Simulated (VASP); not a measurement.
Results of a VASP single-point calculation on TlPbCl$_{3}$ (cubic perovskite)

POSCAR

```
Tl Pb Cl
 1.0000000000000000
     5.6256579576679870   -0.0000000000000000    0.0000000000000000
     0.0000000000000000    5.6256579576679870    0.0000000000000000
     0.0000000000000000    0.0000000000000000    5.6256579576679870
 Tl  Pb  Cl
   1   1   3
Cartesian
  0.0000000000000000 -0.0000000000000000  0.0000000000000000
  2.8128289788339940  2.8128289788339940  2.8128289788339940
  2.8128289788339940  2.8128289788339940  0.0000000000000000
  2.8128289788339940 -0.0000000000000000  2.8128289788339940
  0.0000000000000000  2.8128289788339940  2.8128289788339940
```

- gap between bands v and c: 2.02 eV
- least direct gap: 2.45 eV

Band v is the last that the valence electrons fill when counted band by band, and c is the next. Levels in eV from the top of v:

```
point    v−1      v     c   c+1
    Γ  -2.74  -2.74  3.55  3.55
    X  -2.72  -1.75  2.02  3.15
    M  -2.32  -0.84  2.53  2.53
    R  -2.32   0.00  2.45  2.45
```

Question: Which of these levels of theory gave these results?
A. PBEsol
B. PBE
C. r²SCAN
D. PBE with spin–orbit coupling
E. PBE0
F. HSE06
G. LDA

Answer: C.

The INCAR was:

```
EDIFF = 1E-7
LWAVE = .FALSE.
LREAL = .FALSE.
LELF = .TRUE.
PREC = Accurate
SIGMA = 0.01
ISIF = 2
LASPH = .TRUE.
LCHARG = .TRUE.
NELM = 120
NSW = 0
IBRION = -1
ALGO = Normal
METAGGA = R2SCAN
ENCUT = 520
ISMEAR = 0
NBANDS = 32
```

Time and hardware: the r2SCAN single point behind this (5 atoms in its input) needed 3.3 min (wall time) on one MPI rank of Intel Xeon Platinum 8488C. Launch command: `mpirun -np 1 vasp_std`. The host was shared, so the time is rough.
